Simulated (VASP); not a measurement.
Method: PBE GGA, VASP's PBE PAW potentials (set 64) (plane waves; VASP 6.6.1).

A VASP calculation is set up with these files.

POSCAR:
```
Mo16S
1.0
  6.3028336772   0.0000000000   0.0000000000
  3.1514168386   4.4567767125   0.0000000000
  0.0000000000   0.0000000000  20.6914616290
Mo S
16 1
Cartesian
  6.3143992891   2.2204077671   7.0820667663
  3.1527540683   2.2266125308   7.0874872629
  4.7257880282   0.0017758254   7.0874872629
  1.5641428074   0.0079805892   7.0820667663
  6.3006847182   0.0024019508   9.2133825734
  6.3048568417   4.4511448331   9.2161104798
  1.5778573783   2.2259864054   9.2133825734
  4.7251020934   2.2340202357   9.2161104798
  6.3026619874   2.2079574364  11.4778371041
  3.1635113364   2.2462785350  11.4572514711
  7.8664475987   4.4388865338  11.4572514711
  1.5758801091   0.0204309198  11.4778371041
  3.1397653481   4.3773683693  13.6848930879
  6.2667448904   4.4368542552  13.5885783047
  7.8901935870   2.3077966995  13.6848930879
  4.7632140447   2.2483108136  13.5885783047
  0.7878542096   1.1141941781  15.5481746848
```

KPOINTS:
```
Automatic mesh
0
Gamma
5 6 1
0 0 0
```

INCAR:
```
# general
SYSTEM  = Mo16S
PREC    = Normal
ENCUT   = 400
LREAL   = .False.
LASPH   = .True.

# electronic loop
EDIFF   = 1E-5
NELM    = 100
NELMIN  = 4
ALGO    = Normal
LMAXMIX = 4

# smearing
ISMEAR  = 1
SIGMA   = 0.1

# functional
GGA     = PE

# ions
IBRION  = 2
NSW     = 120
ISIF    = 2
EDIFFG  = -0.03

# output
LWAVE   = .True.
LCHARG  = .False.

# other
LDIPOL  = .True.
IDIPOL  = 3
DIPOL   = 0.5 0.5 0.5
```

POTCAR, in this order: Mo S (PBE.64 set). Program: vasp_std.

Output of the run:

**OSZICAR**
```
       N       E                     dE             d eps       ncg     rms          rms(c)
DAV:   1     0.479553465719E+03    0.47955E+03   -0.35451E+04  1952   0.111E+03
DAV:   2    -0.115970824340E+03   -0.59552E+03   -0.57371E+03  2517   0.256E+02
DAV:   3    -0.180508615055E+03   -0.64538E+02   -0.62634E+02  2873   0.749E+01
DAV:   4    -0.184723895905E+03   -0.42153E+01   -0.41069E+01  3104   0.188E+01
DAV:   5    -0.184992763119E+03   -0.26887E+00   -0.25876E+00  3152   0.402E+00    0.524E+01
DAV:   6    -0.180778748235E+03    0.42140E+01   -0.86119E+01  3120   0.254E+01    0.260E+01
DAV:   7    -0.348790195810E+03   -0.16801E+03   -0.15609E+03  3550   0.117E+02    0.519E+01
DAV:   8    -0.183441247414E+03    0.16535E+03   -0.76300E+02  3515   0.834E+01    0.313E+01
DAV:   9    -0.167126930479E+03    0.16314E+02   -0.31453E+02  3560   0.485E+01    0.763E+00
DAV:  10    -0.171967081094E+03   -0.48402E+01   -0.67278E+01  3192   0.193E+01    0.574E+00
DAV:  11    -0.172097231351E+03   -0.13015E+00   -0.71654E+00  3216   0.743E+00    0.456E+00
DAV:  12    -0.172039457528E+03    0.57774E-01   -0.10727E+00  3304   0.298E+00    0.422E+00
DAV:  13    -0.172094168370E+03   -0.54711E-01   -0.76309E-01  3248   0.249E+00    0.384E+00
DAV:  14    -0.172010719173E+03    0.83449E-01   -0.29617E-01  2792   0.183E+00    0.254E+00
DAV:  15    -0.172024122055E+03   -0.13403E-01   -0.46081E-01  3080   0.201E+00    0.234E+00
DAV:  16    -0.171973691220E+03    0.50431E-01   -0.68360E-02  2928   0.987E-01    0.203E+00
DAV:  17    -0.171910404108E+03    0.63287E-01   -0.11709E-01  3128   0.107E+00    0.131E+00
DAV:  18    -0.171885217082E+03    0.25187E-01   -0.80129E-02  3208   0.825E-01    0.842E-01
DAV:  19    -0.171866472992E+03    0.18744E-01   -0.60861E-02  3200   0.790E-01    0.297E-01
DAV:  20    -0.171865575563E+03    0.89743E-03   -0.80354E-03  2912   0.314E-01    0.177E-01
DAV:  21    -0.171865955473E+03   -0.37991E-03   -0.12724E-03  2840   0.120E-01    0.208E-01
DAV:  22    -0.171864569536E+03    0.13859E-02   -0.55993E-03  3136   0.238E-01    0.690E-02
DAV:  23    -0.171864614619E+03   -0.45083E-04   -0.17939E-03  3232   0.129E-01    0.772E-02
DAV:  24    -0.171864590775E+03    0.23844E-04   -0.15038E-04  2496   0.452E-02    0.490E-02
DAV:  25    -0.171864614841E+03   -0.24066E-04   -0.59227E-05  2296   0.248E-02    0.322E-02
DAV:  26    -0.171864670145E+03   -0.55304E-04   -0.67633E-05  2248   0.237E-02    0.187E-02
DAV:  27    -0.171864758743E+03   -0.88598E-04   -0.28816E-05  1688   0.180E-02    0.133E-02
DAV:  28    -0.171864820191E+03   -0.61448E-04   -0.17348E-05  1592   0.134E-02    0.857E-03
DAV:  29    -0.171864871150E+03   -0.50958E-04   -0.23102E-05  1632   0.148E-02    0.353E-03
DAV:  30    -0.171864907637E+03   -0.36488E-04   -0.13123E-05  1400   0.115E-02    0.445E-03
DAV:  31    -0.171864923566E+03   -0.15928E-04   -0.64399E-06  1264   0.788E-03    0.507E-03
DAV:  32    -0.171864930038E+03   -0.64722E-05   -0.29464E-06  1264   0.735E-03
   1 F= -.17186493E+03 E0= -.17186719E+03  d E =-.171865E+03
       N       E                     dE             d eps       ncg     rms          rms(c)
DAV:   1    -0.171865232775E+03   -0.30921E-03   -0.76951E-02  2052   0.961E-01    0.530E-02
DAV:   2    -0.171865318731E+03   -0.85957E-04   -0.11883E-03  3072   0.940E-02    0.369E-02
DAV:   3    -0.171865405814E+03   -0.87083E-04   -0.66330E-04  3480   0.784E-02    0.506E-02
DAV:   4    -0.171865355007E+03    0.50808E-04   -0.10733E-03  3296   0.106E-01    0.359E-02
DAV:   5    -0.171865312599E+03    0.42407E-04   -0.32236E-04  3056   0.614E-02    0.139E-02
DAV:   6    -0.171865311286E+03    0.13138E-05   -0.30069E-05  1672   0.203E-02
   2 F= -.17186531E+03 E0= -.17186757E+03  d E =-.381248E-03
       N       E                     dE             d eps       ncg     rms          rms(c)
DAV:   1    -0.171865347654E+03   -0.35055E-04   -0.33574E-02  2022   0.635E-01    0.363E-02
DAV:   2    -0.171865385426E+03   -0.37772E-04   -0.52327E-04  3072   0.635E-02    0.236E-02
DAV:   3    -0.171865405770E+03   -0.20344E-04   -0.17984E-04  2800   0.440E-02    0.252E-02
DAV:   4    -0.171865418706E+03   -0.12936E-04   -0.45676E-04  2640   0.712E-02    0.296E-02
DAV:   5    -0.171865382804E+03    0.35903E-04   -0.18594E-04  2368   0.454E-02    0.856E-03
DAV:   6    -0.171865382902E+03   -0.98684E-07   -0.11811E-05  1504   0.136E-02
   3 F= -.17186538E+03 E0= -.17186764E+03  d E =-.452864E-03
       N       E                     dE             d eps       ncg     rms          rms(c)
DAV:   1    -0.171865498973E+03   -0.11617E-03   -0.56581E-02  1992   0.815E-01    0.904E-02
DAV:   2    -0.171865728640E+03   -0.22967E-03   -0.20176E-03  2984   0.144E-01    0.645E-02
DAV:   3    -0.171866470454E+03   -0.74181E-03   -0.74494E-03  3547   0.280E-01    0.136E-01
DAV:   4    -0.171865593735E+03    0.87672E-03   -0.39637E-03  3608   0.209E-01    0.282E-02
DAV:   5    -0.171865606767E+03   -0.13032E-04   -0.24877E-04  2984   0.454E-02    0.280E-02
DAV:   6    -0.171865599025E+03    0.77425E-05   -0.74666E-05  2400   0.305E-02
   4 F= -.17186560E+03 E0= -.17186781E+03  d E =-.216122E-03
```

**OUTCAR**
```
------------------------ aborting loop because EDIFF is reached ----------------------------------------
  FORCE on cell =-STRESS in cart. coord.  units (eV):
  Direction    XX          YY          ZZ          XY          YZ          ZX
  --------------------------------------------------------------------------------------
  Total      -12.4954360     -8.1316714     -0.3343325      1.3283979      0.0000000      0.0000000
  in kB      -34.4440415    -22.4151945     -0.9215974      3.6617685      0.0000000      0.0000000
  external PRESSURE =     -19.2602778 kB  Pullay stress =       0.0000000 kB
  volume of cell :      581.23
      direct lattice vectors                 reciprocal lattice vectors
     6.302833677  0.000000000  0.000000000     0.158658796 -0.112188703  0.000000000
     3.151416839  4.456776712  0.000000000     0.000000000  0.224377406  0.000000000
     0.000000000  0.000000000 20.691461629     0.000000000  0.000000000  0.048329114
 POSITION                                       TOTAL-FORCE (eV/Angst)
 -----------------------------------------------------------------------------------
      6.31426      2.22052      7.08464        -0.000260      0.000489     -0.000179
      3.15271      2.22557      7.09014         0.000354      0.003599     -0.000534
      4.72583      0.00282      7.09014        -0.000354     -0.003599     -0.000534
      1.56429      0.00787      7.08464         0.000260     -0.000489     -0.000179
      6.30140      0.00381      9.21357        -0.001547     -0.009688      0.008829
      6.30529      4.45263      9.21478         0.000004     -0.006010      0.011900
      1.57714      2.22458      9.21357         0.001547      0.009688      0.008829
      4.72467      2.23254      9.21478        -0.000004      0.006010      0.011900
      6.30299      2.20947     11.47662        -0.004076      0.003365      0.001651
      3.16353      2.24672     11.45794         0.003012     -0.012106     -0.002543
      7.86643      4.43844     11.45794        -0.003012      0.012106     -0.002543
      1.57556      0.01892     11.47662         0.004076     -0.003365      0.001651
      3.13967      4.37770     13.67972         0.001232      0.002775     -0.013508
      6.26778      4.43626     13.59191        -0.003016     -0.000974      0.003628
      7.89029      2.30746     13.67972        -0.001232     -0.002775     -0.013508
      4.76218      2.24890     13.59191         0.003016      0.000974      0.003628
      7.09069      1.11419     15.54473         0.000000     -0.000000     -0.018490
 -----------------------------------------------------------------------------------
    total drift:                                0.000000      0.000000     -0.000771
  FREE ENERGIE OF THE ION-ELECTRON SYSTEM (eV)
  ---------------------------------------------------
  free  energy   TOTEN  =      -171.8655990245 eV

  energy  without entropy=     -171.8722405321  energy(sigma->0) =     -171.86781286

 reached required accuracy - stopping structural energy minimisation
```
(Selected blocks of OUTCAR.)

File CONTCAR:
```
Mo16S
   1.00000000000000
     6.3028336771999998    0.0000000000000000    0.0000000000000000
     3.1514168385999999    4.4567767125000000    0.0000000000000000
     0.0000000000000000    0.0000000000000000   20.6914616289999991
  Mo              S
    16     1
Direct
     0.7526949285168401    0.4982343539687245    0.3423943871221763
     0.2505213078898626    0.4993679163440709    0.3426602414005306
     0.7494786921101375    0.0006320836559292    0.3426602414005306
     0.2473050714831601    0.0017656460312755    0.3423943871221763
     0.9993449431429551    0.0008547519692937    0.4452837597947581
     0.5008549834226365    0.9990686849024127    0.4453423425582451
     0.0006550568570449    0.4991452480307064    0.4452837597947581
     0.4991450165773636    0.5009313150975873    0.4453423425582451
     0.7521468654164283    0.4957544398704862    0.5546549143200776
     0.2498653602237325    0.5041135169026342    0.5537523074210599
     0.7501346397762675    0.9958864830973658    0.5537523074210599
     0.2478531345835717    0.0042455601295138    0.5546549143200776
     0.0070075722708788    0.9822574671277280    0.6611285538257444
     0.4967399307993959    0.9953967247991048    0.6568849315056682
     0.9929924277291212    0.5177425328722720    0.6611285538257444
     0.5032600692006041    0.5046032752008952    0.6568849315056682
     1.0000000000000000    0.2500000000000000    0.7512631242034788
```

The cell is a thin slab with vacuum, built from Mo (bcc): (110) face, S adsorbed on the short-bridge site. The twofold axis through S holds it there: it can move only along the surface normal, so this run doesn't show that the site is the stable one.
